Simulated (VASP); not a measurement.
A VASP 6.6.1 single-point calculation on Cs$_{2}$O

INCAR

```
LCHARG = .FALSE.
IBRION = -1
EDIFF = 1E-7
ENCUT = 520
GGA = PE
ISIF = 2
NELM = 120
NBANDS = 14
LASPH = .TRUE.
LWAVE = .FALSE.
SIGMA = 0.02
ISMEAR = -1
LREAL = .FALSE.
NSW = 0
PREC = Accurate
```

KPOINTS

```
KPOINTS created by Atomic Simulation Environment
0
Gamma
6 6 6
0 0 0
```

POSCAR

```
O  Cs
 1.0000000000000000
     0.2793815013000000    3.7671323016999998    3.7671323016999998
     3.7671323016999998    0.2793815013000000    3.7671323016999998
     3.7671323016999998    3.7671323016999998    0.2793815013000000
 O   Cs
   1   2
Cartesian
 -0.0000000000000000 -0.0000000000000000  0.0000000000000000
  1.9663107774016977  1.9663107774016977  1.9663107774016972
  5.8473353272983033  5.8473353272983033  5.8473353272983033
```

The recommended PBE PAW datasets give the neutral cell 24 valence electrons.

Command

```
mpirun -np 1 vasp_std
```

**Question.** How does this run end, and what does it give?

**Answer.** It converged. Results: gap between bands v and c on the k mesh 1.58 eV; least direct gap on the k mesh 1.86 eV; pressure 0.6 GPa. Band v is the last that the valence electrons fill when counted band by band, and c is the next.

OSZICAR

```
N       E                     dE             d eps       ncg     rms          rms(c)
DAV:   1     0.167795500604E+03    0.16780E+03   -0.10500E+04   896   0.146E+03
DAV:   2    -0.245878773815E+01   -0.17025E+03   -0.16632E+03  1246   0.252E+02
DAV:   3    -0.142979589994E+02   -0.11839E+02   -0.11836E+02   902   0.819E+01
DAV:   4    -0.144497312299E+02   -0.15177E+00   -0.15174E+00  1280   0.938E+00
DAV:   5    -0.144505520659E+02   -0.82084E-03   -0.82082E-03  1094   0.680E-01    0.107E+01
DAV:   6    -0.975323778408E+01    0.46973E+01   -0.39076E+01  1082   0.392E+01    0.615E+00
DAV:   7    -0.946813533067E+01    0.28510E+00   -0.41311E+00   932   0.112E+01    0.215E+00
DAV:   8    -0.931863422507E+01    0.14950E+00   -0.91841E-01  1076   0.701E+00    0.747E-01
DAV:   9    -0.930172224700E+01    0.16912E-01   -0.88728E-02  1106   0.185E+00    0.234E-01
DAV:  10    -0.930756743007E+01   -0.58452E-02   -0.10759E-02   944   0.754E-01    0.741E-02
DAV:  11    -0.930760399002E+01   -0.36560E-04   -0.88583E-04  1226   0.168E-01    0.393E-02
DAV:  12    -0.930780175204E+01   -0.19776E-03   -0.12607E-03   962   0.150E-01    0.483E-02
DAV:  13    -0.930778590151E+01    0.15851E-04   -0.14422E-03  1178   0.135E-01    0.349E-02
DAV:  14    -0.930779441169E+01   -0.85102E-05   -0.10687E-03   986   0.111E-01    0.370E-02
DAV:  15    -0.930775898433E+01    0.35427E-04   -0.33714E-04  1028   0.671E-02    0.355E-03
DAV:  16    -0.930776002335E+01   -0.10390E-05   -0.96563E-06  1166   0.152E-02    0.276E-03
DAV:  17    -0.930775994728E+01    0.76066E-07   -0.12130E-06   814   0.424E-03    0.624E-04
DAV:  18    -0.930776008816E+01   -0.14088E-06   -0.12217E-07   790   0.259E-03    0.235E-04
DAV:  19    -0.930776008632E+01    0.18433E-08   -0.70219E-09   718   0.673E-04
   1 F= -.93077601E+01 E0= -.93077601E+01  d E =-.475431E-12
```

On sound settings PBE gives a gap of 1.58 eV on its mesh and a pressure of 0.6 GPa for the intended cell.

Run time: the VASP run behind this (3 atoms in its input) took 61 s of wall time on one MPI rank of Intel Xeon Platinum 8488C. The host was shared with other jobs.
